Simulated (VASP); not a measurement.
# Be18Al in VASP: notebook

Be18Al is run at these levels: PBEsol; tasks: single point.

All numbers are computed with VASP 6.6.1; they aren't measurements. Logs are shortened: lines on timing, memory, paths and dates and some standing lists are left out, and cuts for length are marked.

## Step 1: The cell of the first run

The cell holds a slab with vacuum, 19 atoms: a = 4.580 Å, b = 6.870 Å, c = 14.588 Å, α = 90.00°, β = 90.00°, γ = 60.00°.

## Step 2: Single point, PBEsol

Input file INCAR:

```
SYSTEM = Be18Al
ALGO     = Normal         ! electronic algorithm
EDIFF    = 1E-6           ! SCF threshold, eV
ENCUT    = 520            ! plane-wave cutoff, eV
GGA      = PS             ! functional
ISIF     = 2              ! what is computed and relaxed
ISMEAR   = 0              ! smearing method
LASPH    = .True.         ! aspherical terms in the spheres
LCHARG   = .False.        ! write CHGCAR
LREAL    = Auto         
LWAVE    = .False.        ! write WAVECAR
NBANDS   = 34             ! bands
NELM     = 80             ! most SCF steps
PREC     = Accurate       ! precision mode
SIGMA    = 0.15           ! smearing width, eV
```

Input file KPOINTS:

```
k-points
0
Gamma
  4 3 1
  0 0 0
```

Input file POSCAR:

```
Be18Al
1.0
    4.5800000000      0.0000000000      0.0000000000
    3.4350000000      5.9495950000      0.0000000000
    0.0000000000      0.0000000000     14.5884300000
Be Al
18 1
Direct
    0.0000000000      0.0000000000      0.0685475000
    0.5000000000      0.0000000000      0.0685475000
    0.0000000000      0.3333333000      0.0685475000
    0.5000000000      0.3333333000      0.0685475000
    0.0000000000      0.6666667000      0.0685475000
    0.5000000000      0.6666667000      0.0685475000
   -0.1717568590      0.2282556554      0.1941057972
    0.3345506208      0.2214794264      0.1957332326
   -0.1634121914      0.5548372567      0.1923078086
    0.3312250820      0.5552037191      0.1911688934
   -0.1676344496      0.8869930481      0.1930788990
    0.3348580388      0.8921230827      0.1928289918
   -0.0071627281      0.0043040755      0.3135597208
    0.4989861727     -0.0028965855      0.3224360105
   -0.0004939640      0.3313824432      0.3200914094
    0.4942940564      0.3361617525      0.3218312528
   -0.0027452671      0.6629923519      0.3135926678
    0.5031917680      0.6622290422      0.3128322966
    0.1716613314      0.7804014356      0.4551746840
```

Potentials or basis: VASP PAW PBE potentials, release 64 (Be, Al).

Launch:

```sh
> cat potpaw_PBE.64/Be/POTCAR potpaw_PBE.64/Al/POTCAR > POTCAR
> mpirun -np 1 vasp_std > vasp.out
```

OUTCAR:

```text
SYSTEM = Be18Al
   EDIFF = 1E-6
   ENCUT = 520
   GGA = PS
   ISIF = 2
   ISMEAR = 0
   LASPH = .True.
   LREAL = Auto
   NELM = 80
   PREC = Accurate

 ion  position               nearest neighbor table
   1  0.000  0.000  0.069-  12 2.25  11 2.26   7 2.28   5 2.29   3 2.29   2 2.29   2 2.29   6 2.29
                             4 2.29
   2  0.500  0.000  0.069-  12 2.23  11 2.24   8 2.28   6 2.29   4 2.29   1 2.29   1 2.29   5 2.29
                             3 2.29
   3  0.000  0.333  0.069-   9 2.24   7 2.25   8 2.28   1 2.29   4 2.29   4 2.29   2 2.29   6 2.29
                             5 2.29
   4  0.500  0.333  0.069-  10 2.22   7 2.25   8 2.28   2 2.29   3 2.29   3 2.29   1 2.29   5 2.29
                             6 2.29
   5  0.000  0.667  0.069-  10 2.22   9 2.23  11 2.24   1 2.29   6 2.29   6 2.29   2 2.29   4 2.29
                             3 2.29
   6  0.500  0.667  0.069-  10 2.23   9 2.25  12 2.26   2 2.29   5 2.29   5 2.29   1 2.29   3 2.29
                             4 2.29
   7  0.828  0.228  0.194-  13 2.19  15 2.25   4 2.25   3 2.25  10 2.26   9 2.26   1 2.28   8 2.28
                            16 2.29   8 2.30  12 2.31  11 2.34
   8  0.335  0.221  0.196-  15 2.25  16 2.26  12 2.26   2 2.28   4 2.28  14 2.28   3 2.28   7 2.28
                             9 2.29  10 2.29  11 2.29   7 2.30
   9  0.837  0.555  0.192-  17 2.18  18 2.20   5 2.23   3 2.24   6 2.25   7 2.26  10 2.27  11 2.27
[... 4 lines left out ...]
                             8 2.29  14 2.30  12 2.32   7 2.34
  12  0.335  0.892  0.193-  18 2.22  13 2.22   2 2.23   1 2.25   6 2.26  11 2.26   8 2.26  14 2.28
                             9 2.31   7 2.31  11 2.32  10 2.32
  13  0.993  0.004  0.314-   7 2.19  11 2.21  12 2.22  15 2.26  16 2.28  14 2.29  14 2.30  17 2.33
                            18 2.34  19 2.46
  14  0.499  0.997  0.322-   8 2.28  12 2.28  13 2.29  15 2.29  17 2.29  18 2.30  13 2.30  11 2.30
                            16 2.32
  15  1.000  0.331  0.320-   7 2.25   8 2.25  13 2.26  17 2.27  18 2.28  16 2.28   9 2.29  14 2.29
                            16 2.30
  16  0.494  0.336  0.322-   8 2.26  17 2.26  18 2.26  15 2.28  13 2.28   7 2.29  15 2.30  10 2.31
                            14 2.32
  17  0.997  0.663  0.314-   9 2.18  11 2.21  10 2.22  16 2.26  18 2.27  15 2.27  14 2.29  18 2.31
                            13 2.33  19 2.49
  18  0.503  0.662  0.313-   9 2.20  10 2.21  12 2.22  16 2.26  17 2.27  15 2.28  14 2.30  17 2.31
                            13 2.34  19 2.46
  19  0.172  0.780  0.455-  18 2.46  13 2.46  17 2.49

  LATTYP: Found a simple monoclinic cell.
 ALAT       =     4.5800000000
 B/A-ratio  =     3.1852467249
 C/A-ratio  =     1.3228757576
 COS(beta)  =    -0.1889822219

  Lattice vectors:

 A1 = (   4.5800000000,   0.0000000000,   0.0000000000)
 A2 = (   0.0000000000,   0.0000000000, -14.5884300000)
 A3 = (  -1.1450000000,   5.9495950000,   0.0000000000)

Analysis of symmetry for initial positions (statically):
=====================================================================
 Subroutine PRICEL returns:
[... 154 lines left out ...]
   ISMEAR =     0;   SIGMA  =   0.15  broadening in eV -4-tet -1-fermi 0-gaus
   EFERMI_NEDOS =   21; number of points for ismear=-14 and -15
   IALGO  =     38    algorithm
   IMIX   =      4    mixing-type and parameters
     AMIX     =   0.40;   BMIX     =  1.00
     AMIX_MAG =   1.60;   BMIX_MAG =  1.00
  volume/ion in A,a.u.               =      20.92       141.19
  Fermi-wavevector in a.u.,A,eV,Ry     =   0.755050  1.426838  7.756695  0.570101
  Thomas-Fermi vector in A             =   1.852857
   LORBIT       =      0    0 simple, 1 ext, 2 COOP (PROOUT), +10 PAW based schemes
   GGA     = PS    functional components
   LHFCALC =     F    Hartree Fock is set to
   AEXX    =    0.0000 exact exchange contribution
   IVDW    =     0    specifies the selected vdW correction
   LEPSILON=     F    determine dielectric tensor
   LRPA    =     F    only Hartree local field effects (RPA)
 non-spin polarized calculation
 Gauss-broadening in eV      SIGMA  =   0.15
  energy-cutoff  :      520.00
  volume of cell :      397.52
 maximum number of plane-waves:     10728
 NGX is ok and might be reduce to    36
   NGX = 17   NGY = 25   NGZ = 55

 number of electron      39.0000000 magnetization

 Free energy of the ion-electron system (eV)
  ---------------------------------------------------
  ext. energy  EPLUGINS =         0.00000000
  ---------------------------------------------------
  free energy    TOTEN  =       -68.77765646 eV

  energy without entropy =      -68.71197406  energy(sigma->0) =      -68.74481526

 E-fermi :  -0.2319     XC(G=0):  -5.8447

 val. band max:       -0.2933282923   @ k =   0.5000   0.0000   0.0000
 cond. band min:      -0.2004138554   @ k =   0.5000   0.3333   0.0000
 fundamental gap:      0.0929144368
 Fermi energy:        -0.2318535474

 k-point     1 :       0.0000    0.0000    0.0000
  band No.  band energies     occupation
      1      -9.8964      2.00000
      2      -7.8901      2.00000
      3      -6.7791      2.00000
      4      -6.7270      2.00000
      5      -5.6017      2.00000
      6      -4.6364      2.00000
[... 227 lines left out ...]
     30       3.8881      0.00000
     31       4.2410      0.00000
 [bands above 31 left out]

------------------------ aborting loop because EDIFF is reached ----------------------------------------

  FORCE on cell =-STRESS in cart. coord.  units (eV):
  Direction    XX          YY          ZZ          XY          YZ          ZX
  --------------------------------------------------------------------------------------
  -------------------------------------------------------------------------------------
  Total      -13.2540562    -14.7005232      0.2633110      1.2841459      0.0634545     -0.0032619
  in kB      -53.4192705    -59.2491243      1.0612511      5.1756337      0.2557476     -0.0131469
  external PRESSURE =     -37.2023812 kB  Pullay stress =       0.0000000 kB

 VOLUME and BASIS-vectors are now :
 -----------------------------------------------------------------------------
  energy-cutoff  :      520.00
  volume of cell :      397.52
      direct lattice vectors                 reciprocal lattice vectors
     4.580000000  0.000000000  0.000000000     0.218340611 -0.126059001  0.000000000
     3.435000000  5.949595000  0.000000000     0.000000000  0.168078668  0.000000000
     0.000000000  0.000000000 14.588430000     0.000000000  0.000000000  0.068547472

 POSITION                                       TOTAL-FORCE (eV/Angst)
 -----------------------------------------------------------------------------------
      0.00000      0.00000      1.00000        -0.045584      0.057755     -0.049147
      2.29000      0.00000      1.00000         0.072402      0.013173     -0.017448
      1.14500      1.98320      1.00000         0.035739     -0.046697      0.065594
      3.43500      1.98320      1.00000        -0.034424     -0.091213     -0.002507
      2.29000      3.96640      1.00000        -0.069312      0.050808     -0.030042
      4.58000      3.96640      1.00000         0.055023      0.014737     -0.030991
[... 11 lines left out ...]
      4.57938      3.93999      4.56373         0.004170     -0.001375      0.014203
      3.46689      4.64307      6.64028        -0.001506      0.006583     -0.000373
 -----------------------------------------------------------------------------------
    total drift:                               -0.000784      0.001307     -0.005379

  FREE ENERGIE OF THE ION-ELECTRON SYSTEM (eV)
  ---------------------------------------------------
  free  energy   TOTEN  =       -68.7776564559 eV

  energy  without entropy=      -68.7119740589  energy(sigma->0) =      -68.74481526
```

OSZICAR:

```text
N       E                     dE             d eps       ncg     rms          rms(c)
DAV:   1     0.978746383582E+02    0.97875E+02   -0.12683E+04   476   0.849E+02
DAV:   2    -0.660366507780E+02   -0.16391E+03   -0.15578E+03   618   0.161E+02
DAV:   3    -0.761572820997E+02   -0.10121E+02   -0.98949E+01   608   0.372E+01
[... 11 lines left out ...]
DAV:  15    -0.687770058492E+02   -0.20892E-02   -0.65989E-04   534   0.941E-02    0.161E-02
DAV:  16    -0.687776175701E+02   -0.61172E-03   -0.22900E-04   564   0.554E-02    0.883E-03
DAV:  17    -0.687776501811E+02   -0.32611E-04   -0.30919E-05   544   0.232E-02    0.366E-03
DAV:  18    -0.687776562019E+02   -0.60208E-05   -0.76199E-06   504   0.115E-02    0.152E-03
DAV:  19    -0.687776564559E+02   -0.25395E-06   -0.39850E-07   514   0.276E-03
   1 F= -.68777656E+02 E0= -.68744815E+02  d E =-.656824E-01
```

Wall time 3 min (1 thread of Intel Xeon Platinum 8175M at 2.50GHz (Skylake/Cascade Lake), shared host); peak memory 0.46 GiB.

Results:

* Free energy: -68.7777 eV
* Largest force: 0.098 eV/Å
* Band gap on the k mesh: zero (an odd number of electrons rules out a gap without spin polarisation)

Forces on the atoms (eV/Å):
```
Be  -0.046  0.058 -0.049
Be   0.072  0.013 -0.017
Be   0.036 -0.047  0.066
Be  -0.034 -0.091 -0.003
Be  -0.069  0.051 -0.030
Be   0.055  0.015 -0.031
Be  -0.006 -0.013 -0.009
Be   0.006 -0.003 -0.019
Be  -0.010 -0.014  0.014
Be  -0.002 -0.007  0.001
Be   0.002  0.010 -0.008
Be  -0.014  0.001 -0.003
Be  -0.009  0.007  0.027
Be   0.007 -0.010  0.019
Be   0.005  0.005  0.008
Be   0.002  0.014 -0.010
Be   0.004  0.006  0.030
Be   0.004 -0.001  0.014
Al  -0.002  0.007  0.000
```

Levels at points of the mesh, in eV from the Fermi level:
| k point | band 17 | band 18 | band 19 | band 20 | band 21 | band 22 | band 23 | band 24 |
| --- | --- | --- | --- | --- | --- | --- | --- | --- |
| (0.00, 0.00, 0.00) | -1.24 | -0.60 | -0.32 | -0.22 | 1.04 | 1.53 | 2.00 | 2.68 |
| (0.50, 0.00, 0.00) | -0.67 | -0.25 | -0.06 | 0.11 | 0.49 | 0.56 | 1.13 | 2.07 |

Caveat: the k points lie up to 0.38 Å⁻¹ apart, too coarse for converged energies and pressures of a metal; there is no dipole correction, which matters where the two faces differ; the PAW data sets were made with another functional, which shifts forces and pressure a little.

(Continued in part 2 of 2.)

The gap in the log of VASP goes by the Fermi energy; the results here count the filled bands.